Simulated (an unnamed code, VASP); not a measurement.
# Cross-check of W2CF2 between VASP and the unnamed code

Wanted: the spread between two codes on one cell, functional and k mesh. The cell is taken from a series of runs on this material, whose earlier steps may have relaxed, scaled, displaced or heated it; both programs get it as it stands.

Method: plane waves, with VASP 6.6.1 beside it; PBE, in the unnamed code.

### 1. The starting structure

The cell holds 10 atoms: 2 C, 4 W and 4 F. Its edges and angles: a = 2.847 Å, b = 4.932 Å, c = 35.652 Å, α = 90.0°, β = 90.0°, γ = 90.0°. It derives from W2CF2. Vacuum lies along c.

### 2. The unnamed code: single point, PBE, pair 1

The unnamed code runs on its PAW soft_1 files.

With cell and atoms fixed, the geometry can't cause a difference; cores, projectors, grids and the points listed under the comparison can.

input.yaml

```yaml
crystal:
  lattice:
    - [2.8473259017, 0.0, 0.0]
    - [0.0, 4.9317131275, 0.0]
    - [0.0, 0.0, 35.6515995878]
  atoms:
    - { symbol: C, position: [0.5, 0.5021527831, 0.2815683052] }
    - { symbol: C, position: [0.0, -0.0021527831, 0.2794163416] }
    - { symbol: W, position: [0.0, 0.3253236241, 0.3197220542] }
    - { symbol: W, position: [0.5, 0.8413430425, 0.3193689254] }
    - { symbol: W, position: [0.5, 0.1746763759, 0.2412625926] }
    - { symbol: W, position: [1.0, 0.6586569575, 0.2416157214] }
    - { symbol: F, position: [0.5, 0.1698592162, 0.3648053979] }
    - { symbol: F, position: [1.0, 0.6634741172, 0.3629893669] }
    - { symbol: F, position: [0.0, 0.3301407838, 0.1961792489] }
    - { symbol: F, position: [0.5, 0.8365258828, 0.1979952799] }
  periodic: [true, true, false]
kpoints:
  mp_grid: { grid: [12, 8, 1] }
hamiltonian:
  xc: pbe
  pseudopotentials: { kind: paw, paw: { folder: soft_1 } }
scf:
  occupations: { method: methfessel_paxton, width: 0.2 }
output:
  forces: true
  stress: true
  eigenvalues: true
```

Launch:

```bash
$ dft run input.yaml --threads 4 --pin off --max-ram 16384MiB --backend cpu --events-out ev --progress --plain --runs-dir out
```

Numbers of over 12 decimals in the logs are rounded to 6 here.

The program printed:

```text
Engine: dft, aarch64-unknown-linux-gnu
Pseudopotentials: kind: paw
Pseudopotential: C, paw, valence charge 4, recommended cutoff 420 eV (normal), soft_1/C.paw
Pseudopotential: W, paw, valence charge 14, recommended cutoff 420 eV (normal), soft_1/W.paw
Pseudopotential: F, paw, valence charge 7, recommended cutoff 420 eV (normal), soft_1/F.paw
Functional definition: PBE
  parameter kappa = 0.804
  parameter beta = 0.066725
  exchange = pbe_x(kappa = kappa, mu = beta*pi^2/3)
  correlation = pbe_c(beta = beta)
Crystal: 10 atoms, lattice volume = 500.627 Å³
Basis set: ecut = 420 eV, 9847 PW (Γ), exchange–correlation on 40×72×480 points (8 copies of the dense FFT grid, shifted against one another)
Bands: 56, of which v1, the nominal top of the filled ones, is band 46 counted from 1 (45 counted from 0)
Symmetry: 4 space group operations
Space group: P21/m (ITA 11), of the structure as read, at distance tolerance 7.9e-5 Å
k-points: 35 of 96
Non-local potential: C, projectors of the file, l = 0: 2, l = 1: 2, l = 2: 1
Non-local potential: W, projectors of the file, l = 0: 3, l = 1: 2, l = 2: 2, l = 3: 1
Non-local potential: F, projectors of the file, l = 0: 2, l = 1: 2, l = 2: 1
PAW form: soft (Blöchl's): semilocal exchange-correlation on the pseudo side does not see the compensation charge
PAW one-centre angular grid: C, 110 points (default); XC on 64 Gauss nodes
PAW one-centre angular grid: W, 590 points (default); XC on 64 Gauss nodes
PAW one-centre angular grid: F, 110 points (default); XC on 64 Gauss nodes
Initial density: superposition of atomic densities (neutral atoms: chi_scale 0, normalization atom)
Initial wavefunctions: pseudopotential atomic-orbital guess
Functional: x = pbe(κ = 0.804, μ = 0.219515), c = pbe(β = 0.066725)
SCF iter   1: F=—  HF=-45281.506398 eV  |F-HF|=—  |Δ(HF+E_count)|=         —  Δρ=6.17e-2  dr2=2.92e1  ethr=3.10e-3  ⟨swp⟩=11.0  Hψ=12943  notcnv=0
preconditioner: auto → LDOS  [metal: Δε(μ)=0.044 eV  Ē_g=11.281 eV  σ=0.200 eV  W_gap=0.19  n_scr=60 (ndim 8)  ℏωp=12.9 eV  f_vac=0.758  D(μ)=6.26/eV (n_scr^D=34)  β→1.0]
SCF iter   2: F=—  HF=-45275.275979 eV  |F-HF|=—  |Δ(HF+E_count)|=    6.23e0  S|Δr|=    0.00e0  Δρ=3.12e-2  dr2=2.76e0  ethr=3.10e-3  ⟨swp⟩=4.5  Hψ=6370  notcnv=0  defer=103
SCF iter   3: F=—  HF=-45274.840440 eV  |F-HF|=—  |Δ(HF+E_count)|=   4.36e-1  S|Δr|=    0.00e0  Δρ=1.14e-2  dr2=8.44e-1  ethr=3.01e-3  ⟨swp⟩=3.7  Hψ=5472  notcnv=0  defer=94
SCF iter   4: F=—  HF=-45274.646769 eV  |F-HF|=—  |Δ(HF+E_count)|=   1.94e-1  S|Δr|=    0.00e0  Δρ=4.22e-3  dr2=9.86e-2  ethr=9.17e-4  ⟨swp⟩=3.3  Hψ=4255  notcnv=0  defer=94
SCF iter   5: F=—  HF=-45274.631872 eV  |F-HF|=—  |Δ(HF+E_count)|=   1.49e-2  S|Δr|=    0.00e0  Δρ=8.34e-4  dr2=4.02e-3  ethr=1.07e-4  ⟨swp⟩=3.2  Hψ=4202  notcnv=0  defer=94
SCF iter   6: F=—  HF=-45274.631255 eV  |F-HF|=—  |Δ(HF+E_count)|=   6.17e-4  S|Δr|=    0.00e0  Δρ=2.37e-4  dr2=2.50e-4  ethr=4.37e-6  ⟨swp⟩=3.3  Hψ=4548  notcnv=0  defer=94
SCF iter   7: F=—  HF=-45274.631357 eV  |F-HF|=—  |Δ(HF+E_count)|=   1.02e-4  S|Δr|=    0.00e0  Δρ=7.64e-5  dr2=2.71e-5  ethr=2.72e-7  ⟨swp⟩=3.4  Hψ=4430  notcnv=0  defer=94
SCF iter   8: F=—  HF=-45274.631272 eV  |F-HF|=—  |Δ(HF+E_count)|=   8.52e-5  S|Δr|=    0.00e0  Δρ=2.74e-5  dr2=2.80e-6  ethr=2.95e-8  ⟨swp⟩=3.1  Hψ=3997  notcnv=0  defer=94
SCF iter   9: F=—  HF=-45274.631278 eV  |F-HF|=—  |Δ(HF+E_count)|=   6.38e-6  S|Δr|=    0.00e0  Δρ=7.38e-6  dr2=2.10e-7  ethr=3.05e-9  ⟨swp⟩=3.5  Hψ=4435  notcnv=0  defer=94
SCF iter  10: F=-45274.631279 eV  HF=-45274.631279 eV  |F-HF|=1.81e-7  |Δ(HF+E_count)|=   6.63e-7  S|Δr|=    0.00e0  Δρ=1.92e-6  dr2=1.39e-8  ethr=1.09e-10  ⟨swp⟩=22.9  Hψ=14158  notcnv=0
SCF 1 converged in 10 iterations: F = -45274.631279 eV  dr2 = 1.39e-8
  greatest PAW one-centre occupation: 0.999 electrons in one spin orbital (limit 2), on the W atom at site 4 (counted from 0), in its partial waves of l = 0
SCF converged after 10 iterations
Stability not checked: this state was not tested for a lower state beside it, because cold or Methfessel-Paxton smearing, or corrected tetrahedra, fill the levels in a way that the test cannot read (fill_not_monotonic; see scf.lower_state_search)
Free energy (F): -45274.631279 eV
Harris-Foulkes:  -45274.631279 eV  (|F-HF|=1.81e-7)
Internal energy: -45274.615272 eV  (E = F + TS)
E sigma→0 (E₀):  -45274.627277 eV
Entropy (-TS):   -0.016007 eV (-1.601 meV/atom)
Fermi energy:    -5.644829 eV
Step filling:    the computed levels leave a gap of 0.0027 eV = 0.0 smearing widths at the electron count; against every level under it full and every level over it empty, smearing changes F+E_penalty+E_count by -9.528 meV and its σ→0 estimate by -5.527 meV
--- Per-component energies (eV) ---
  E_band       = -2568.807874
  E_kinetic    = 2654.915520
  E_local      = -363963.364883  (includes V_loc(G=0)·N_el)
  E_nonlocal   = 294.664465
  E_hartree    = 180415.542935
  E_xc         = -1471.263827
  E_vxc        = -1434.747165  (∫ρ·V_xc dr)
  E_paw        = -35328.138665  (= ΣΔE_a)
  E_vpaw       = -951.337459  (= ΣTr[D̂ρ^β])
  E_aug_tail   = 0.003481  (compensation charges beyond the density's cutoff)
  E_ewald      = 172123.025703
  E_smearing   = -0.016007  (= −TS)
  E_closure    = 0.000000  (closes the sum)
  Σ components = -45274.631279   (vs F -45274.631279, Δ=0.00e0)
--- Forces (eV/Å), atoms counted from 1 ---
  atom   1  C      0.00000000    -0.01852085    -0.01630959
  atom   2  C      0.00000000     0.01852085     0.01630959
  atom   3  W      0.00000000    -0.26509777     0.02639654
  atom   4  W      0.00000000     0.22412425    -0.04734403
  atom   5  W      0.00000000     0.26509777    -0.02639654
  atom   6  W      0.00000000    -0.22412425     0.04734403
  atom   7  F      0.00000000    -0.00753173    -0.03686954
  atom   8  F      0.00000000    -0.00042739    -0.09367599
  atom   9  F      0.00000000     0.00753173     0.03686954
  atom  10  F      0.00000000     0.00042739     0.09367599
  max |Σ_I F_I| component: 2.82e-17 eV/Å
--- 2D stress c σ (N/m, compression-positive) ---
        0.468060       0.000000       0.000000
        0.000000       0.986695       0.000000
        0.000000       0.000000       0.000000
  P = ½ c Tr σ = 0.7274 N/m
--- Band table (eV; the first three rows and the last of 35) ---
  k-point 0: bands = [... 42 lower, -7.2699, -7.0762, -7.0209, -5.3926, -5.0353, -5.0051, -4.6547, -4.6419, ... 6 higher]
  k-point 1: bands = [... 42 lower, -7.2665, -7.1595, -6.9574, -5.3803, -5.2602, -5.1356, -4.6813, -4.5088, ... 6 higher]
  k-point 2: bands = [... 42 lower, -7.5784, -7.0880, -6.6026, -5.7835, -5.4566, -5.2008, -4.6127, -4.5375, ... 6 higher]
  k-point 34: bands = [... 42 lower, -7.2606, -7.2606, -4.0147, -4.0147, -3.7762, -3.7762, -2.7302, -2.7302, ... 6 higher]
```

Elapsed: 40 s, on 4 threads of Arm Neoverse N1, shared host; peak memory 1.4 GiB.

### 3. VASP: single point, PBE, pair 1

The same cell, functional, mesh and smearing now go to VASP, with its own data sets.

Lines of VASP's logs that name or quote its potential files are left out.

INCAR

```
SYSTEM = W2CF2
PREC = Accurate
ENCUT = 520
EDIFF = 1E-06
NELM = 120
ISMEAR = 1
SIGMA = 0.2
LREAL = .FALSE.
ALGO = Normal
GGA = PE
NBANDS = 40
LASPH = .TRUE.
LORBIT = 11
LWAVE = .FALSE.
LCHARG = .FALSE.
ISIF = 2
LDIPOL = .TRUE.
IDIPOL = 3
DIPOL = 0.5 0.5 0.28
LVHAR = .TRUE.
GGA_COMPAT = .FALSE.
NELMDL = -8
KPAR = 2
```

POSCAR

```
W2CF2
1.0
    2.8473259017      0.0000000000      0.0000000000
    0.0000000000      4.9317131275      0.0000000000
    0.0000000000      0.0000000000     35.6515995878
C W F
2 4 4
Direct
    0.5000000000      0.5021527831      0.2815683052
    0.0000000000      0.9978472169      0.2794163416
    0.0000000000      0.3253236241      0.3197220542
    0.5000000000      0.8413430425      0.3193689254
    0.5000000000      0.1746763759      0.2412625926
    0.0000000000      0.6586569575      0.2416157214
    0.5000000000      0.1698592162      0.3648053979
    0.0000000000      0.6634741172      0.3629893669
    0.0000000000      0.3301407838      0.1961792489
    0.5000000000      0.8365258828      0.1979952799
```

KPOINTS

```
Automatic mesh
0
Gamma
12 8 1
0 0 0
```

Potentials, in the order of the species: C, W and F (PBE family, release 64).

Launch:

```bash
$ mpirun -np 2 vasp_std
```

The program printed:

```text
[banner, memory and clock lines left out]
running    2 mpi-ranks, on    1 nodes
 distrk:  each k-point on    1 cores,    2 groups
 distr:  one band on    1 cores,    1 groups

 POSCAR found type information on POSCAR C W F
 POSCAR found :  3 types and      10 ions
 LDA part: xc-table for (Slater+PW92), standard interpolation
 POSCAR, INCAR and KPOINTS ok, starting setup
 FFT: planning ... GRIDC
 FFT: planning ... GRID_SOFT
 FFT: planning ... GRID
 WAVECAR not read
 entering main loop
       N       E                     dE             d eps       ncg     rms          rms(c)
DAV:   1     0.567120112884E+03    0.56712E+03   -0.23645E+04  2960   0.116E+03
DAV:   2    -0.110792106073E+02   -0.57820E+03   -0.55777E+03  4200   0.297E+02
DAV:   3    -0.940319109139E+02   -0.82953E+02   -0.81339E+02  3400   0.123E+02
DAV:   4    -0.966646754681E+02   -0.26328E+01   -0.25792E+01  3784   0.239E+01
DAV:   5    -0.967377903401E+02   -0.73115E-01   -0.72822E-01  3672   0.348E+00
DAV:   6    -0.967404691450E+02   -0.26788E-02   -0.26755E-02  3848   0.640E-01
DAV:   7    -0.967405802330E+02   -0.11109E-03   -0.11104E-03  3752   0.112E-01
DAV:   8    -0.967405858997E+02   -0.56668E-05   -0.56651E-05  3584   0.242E-02    0.567E+01
DAV:   9    -0.848890151869E+02    0.11852E+02   -0.72348E+01  3608   0.337E+01    0.204E+01
DAV:  10    -0.845532235956E+02    0.33579E+00   -0.46420E+00  3432   0.127E+01    0.112E+01
DAV:  11    -0.845048406549E+02    0.48383E-01   -0.78493E-01  4048   0.540E+00    0.180E+00
DAV:  12    -0.844583852898E+02    0.46455E-01   -0.46280E-01  3888   0.310E+00    0.104E+00
DAV:  13    -0.844400074479E+02    0.18378E-01   -0.80831E-02  3888   0.134E+00    0.315E-01
DAV:  14    -0.844399507302E+02    0.56718E-04   -0.69706E-03  3528   0.398E-01    0.173E-01
[...]
DAV:  20    -0.844398182592E+02   -0.26587E-04   -0.20325E-06  2352   0.641E-03    0.299E-03
DAV:  21    -0.844398454644E+02   -0.27205E-04   -0.11879E-06  2328   0.604E-03    0.144E-03
DAV:  22    -0.844398677169E+02   -0.22253E-04   -0.13549E-06  2368   0.474E-03    0.182E-03
DAV:  23    -0.844398781218E+02   -0.10405E-04   -0.54813E-07  2192   0.285E-03    0.599E-04
DAV:  24    -0.844398818607E+02   -0.37389E-05   -0.83849E-08  1800   0.131E-03    0.404E-04
DAV:  25    -0.844398852448E+02   -0.33842E-05   -0.73713E-08  1792   0.114E-03    0.360E-04
DAV:  26    -0.844398873695E+02   -0.21247E-05   -0.48779E-08  1816   0.764E-04    0.245E-04
DAV:  27    -0.844398882510E+02   -0.88154E-06   -0.23836E-08  1744   0.515E-04
   1 F= -.84439888E+02 E0= -.84434448E+02  d E =-.163205E-01
```

OUTCAR, selected parts (step 3):

```text
ion  position               nearest neighbor table
   1  0.500  0.502  0.282-   4 2.15   3 2.15   3 2.15   6 2.16   6 2.16   5 2.16
   2  0.000  0.998  0.279-   6 2.15   5 2.15   5 2.15   4 2.16   4 2.16   3 2.16
   3  0.000  0.325  0.320-   1 2.15   1 2.15   2 2.16   8 2.27   7 2.28   7 2.28   4 2.78   4 2.78
                             4 2.92   4 2.92   5 3.23   5 3.23   6 3.23
   4  0.500  0.841  0.319-   1 2.15   2 2.16   2 2.16   8 2.28   8 2.28   7 2.29   3 2.78   3 2.78
                             3 2.92   3 2.92   5 3.23   6 3.24   6 3.24
   5  0.500  0.175  0.241-   2 2.15   2 2.15   1 2.16  10 2.27   9 2.28   9 2.28   6 2.78   6 2.78
                             6 2.92   6 2.92   3 3.23   3 3.23   4 3.23
   6  0.000  0.659  0.242-   2 2.15   1 2.16   1 2.16  10 2.28  10 2.28   9 2.29   5 2.78   5 2.78
                             5 2.92   5 2.92   3 3.23   4 3.24   4 3.24
   7  0.500  0.170  0.365-   3 2.28   3 2.28   4 2.29
   8  0.000  0.663  0.363-   3 2.27   4 2.28   4 2.28
   9  0.000  0.330  0.196-   5 2.28   5 2.28   6 2.29
  10  0.500  0.837  0.198-   5 2.27   6 2.28   6 2.28

  LATTYP: Found a simple orthorhombic cell.
 ALAT       =     2.8473259017
 B/A-ratio  =     1.7320508076
 C/A-ratio  =    12.5210814703

 Subroutine GETGRP returns: Found  4 space group operations
 (whereof  2 operations were pure point group operations)

The static configuration has the point symmetry C_1h.
 The point group associated with its full space group is C_2h.

 Found     35 irreducible k-points:

   k-points           NKPTS =     35   k-points in BZ     NKDIM =     35   number of bands    NBANDS=     40

   dimension x,y,z NGX =    24 NGY =   40 NGZ =  270
   dimension x,y,z NGXF=    48 NGYF=   80 NGZF=  540

   ENCUT  =  520.0 eV  38.22 Ry    6.18 a.u.   5.29  9.17 66.29*2*pi/ulx,y,z

   NELECT =      60.0000    total number of electrons

 k-points in reciprocal lattice and weights: Automatic mesh
   0.00000000  0.00000000  0.00000000       0.010
   0.08333333  0.00000000  0.00000000       0.021
   0.16666667  0.00000000  0.00000000       0.021
   0.25000000  0.00000000  0.00000000       0.021
   0.33333333  0.00000000  0.00000000       0.021
   0.41666667  0.00000000  0.00000000       0.021
   0.50000000  0.00000000  0.00000000       0.010
   0.00000000  0.12500000  0.00000000       0.021
   0.08333333  0.12500000  0.00000000       0.042
[...]
0.41666667  0.50000000  0.00000000       0.021
   0.50000000  0.50000000  0.00000000       0.010

 dipolmoment           0.000000      0.000000     -0.000006 electrons x Angstroem

 average (electrostatic) potential at core
       1 -58.4024       2 -58.4024       3 -49.7513       4 -49.7138       5 -49.7513
       6 -49.7138       7 -84.2047       8 -84.4077       9 -84.2047      10 -84.4077

 E-fermi :  -2.9836

 k-point     1 :       0.0000    0.0000    0.0000
  band No.  band energies     occupation
    ...
     25      -6.3759      2.00000
     26      -6.3631      2.00000
     27      -4.6040      2.00000
     28      -4.4228      2.00000
     29      -4.3673      2.00000
     30      -2.7220     -0.06903
     31      -2.3895     -0.00022
     32      -2.3597     -0.00009
     33      -2.0254     -0.00000
     34      -2.0124     -0.00000
    ...

 k-point     2 :       0.0833    0.0000    0.0000
  band No.  band energies     occupation
    ...
     25      -6.3893      2.00000
     26      -6.3831      2.00000
     27      -4.6465      2.00000
     28      -4.4989      2.00000
     29      -4.2122      2.00000
     30      -2.7337     -0.07074
     31      -2.7151     -0.06731
     32      -2.4621     -0.00142
     33      -1.9677     -0.00000
     34      -1.9030     -0.00000
    ...

 k-point     3 :       0.1667    0.0000    0.0000
  band No.  band energies     occupation
    ...
     27      -5.0583      2.00000
     28      -4.2197      2.00000
     29      -3.8012      2.00000
     30      -3.1017      1.83139
     31      -2.9520      0.73679
     32      -2.4080     -0.00036
     33      -1.9952     -0.00000
     34      -1.8899     -0.00000
     35      -1.7965     -0.00000
     36      -1.6361     -0.00000
    ...

  Total       -0.3187066      0.1290114     -1.5125588      0.0000000     -0.1670307      0.0000000
  in kB       -1.0199705      0.4128808     -4.8407074      0.0000000     -0.5345555      0.0000000
  external PRESSURE =      -1.8159324 kB  Pullay stress =       0.0000000 kB

  energy-cutoff  :      520.00
  volume of cell :      500.63
      direct lattice vectors                 reciprocal lattice vectors
     2.847325902  0.000000000  0.000000000     0.351206723  0.000000000  0.000000000
     0.000000000  4.931713128  0.000000000     0.000000000  0.202769296  0.000000000
     0.000000000  0.000000000 35.651599588     0.000000000  0.000000000  0.028049232

 POSITION                                       TOTAL-FORCE (eV/Angst)
 -----------------------------------------------------------------------------------
      1.42366      2.47647     10.03836         0.000000     -0.019857     -0.024658
      0.00000      4.92110      9.96164         0.000000      0.019857      0.024658
      0.00000      1.60440     11.39860         0.000000     -0.327034      0.071396
      1.42366      4.14926     11.38601         0.000000      0.285461     -0.002911
      1.42366      0.86145      8.60140         0.000000      0.327034     -0.071396
      0.00000      3.24831      8.61399         0.000000     -0.285461      0.002911
      1.42366      0.83770     13.00590         0.000000     -0.008688     -0.094013
      0.00000      3.27206     12.94115         0.000000      0.001407     -0.155570
      0.00000      1.62816      6.99410         0.000000      0.008688      0.094013
      1.42366      4.12551      7.05885         0.000000     -0.001407      0.155570
 -----------------------------------------------------------------------------------
    total drift:                                0.000000      0.000001     -0.000207

  FREE ENERGIE OF THE ION-ELECTRON SYSTEM (eV)
  ---------------------------------------------------
  free  energy   TOTEN  =       -84.4398882510 eV

  energy  without entropy=      -84.4235677511  energy(sigma->0) =      -84.43444808

 vacuum level on the upper side and lower side of the slab         2.751         2.751

 total charge
# of ion       s       p       d       tot
------------------------------------------
    1        0.855   1.619   0.000   2.474
    2        0.855   1.619   0.000   2.474
    3        0.553   0.625   4.290   5.468
    4        0.551   0.618   4.298   5.467
    5        0.553   0.625   4.290   5.468
    6        0.551   0.618   4.298   5.467
    7        1.746   4.295   0.000   6.041
    8        1.745   4.299   0.000   6.044
    9        1.746   4.295   0.000   6.041
   10        1.745   4.299   0.000   6.044
--------------------------------------------------
tot         10.900  22.911  17.176  50.987

[... 3 further parts left out ...]
```

This run has no spin polarisation, so a moment on W, if there is one, isn't seen.

### 4. Differences

Known differences besides the potentials themselves: the unnamed code cuts the interaction across the vacuum, VASP repeats the sheet with a dipole correction (LDIPOL); the data sets hold 92 valence electrons in the unnamed code (on its PAW soft_1 files) and 60 in VASP; the cutoff is 420 eV in the unnamed code and 520 eV in VASP. Total energies have different zeros and are not compared.

Forces (eV/Å; atoms numbered as in POSCAR):

```csv
atom,"unnamed code x, y, z","VASP x, y, z"
C1,"0.000, -0.019, -0.016","0.000, -0.020, -0.025"
C2,"0.000, 0.019, 0.016","0.000, 0.020, 0.025"
W3,"0.000, -0.265, 0.026","0.000, -0.327, 0.071"
W4,"0.000, 0.224, -0.047","0.000, 0.285, -0.003"
W5,"0.000, 0.265, -0.026","0.000, 0.327, -0.071"
W6,"0.000, -0.224, 0.047","0.000, -0.285, 0.003"
F7,"0.000, -0.008, -0.037","0.000, -0.009, -0.094"
F8,"0.000, 0.000, -0.094","0.000, 0.001, -0.156"
F9,"0.000, 0.008, 0.037","0.000, 0.009, 0.094"
F10,"0.000, 0.000, 0.094","0.000, -0.001, 0.156"
```

The forces differ by 35 meV/Å r.m.s., which is 28.7 % of the r.m.s. force of 0.123 eV/Å (both taken over all components). Where the cell holds vacuum, a pressure given here is an average over it and none of the material.

### 5. What the set-up changes

Further runs change the set-up of one program: the unnamed code's method, potentials or start, or VASP's data sets, cutoff or form of LDA. The table gives that difference for each run.

```csv
run,r.m.s. force difference (meV/Å)
as above,35
"VASP with the data sets C, W_sv and F",33
```

(Part 1 of 2 ends here.)

[Lines on the potential files, build, host, timing and source positions are cut from VASP's logs without a mark.]

[Logs are printed without paths, hosts, clocks, repeated set-up lines and the standing remarks that a program may print on its own settings, such as how far it seeks lower states.]

[Hosts, paths, dates, database ids (printed as entryN), source tags and the programs' standing remarks are cut or masked in the printed files.]

[VASP runs that did not converge can be left out without a line of their own.]
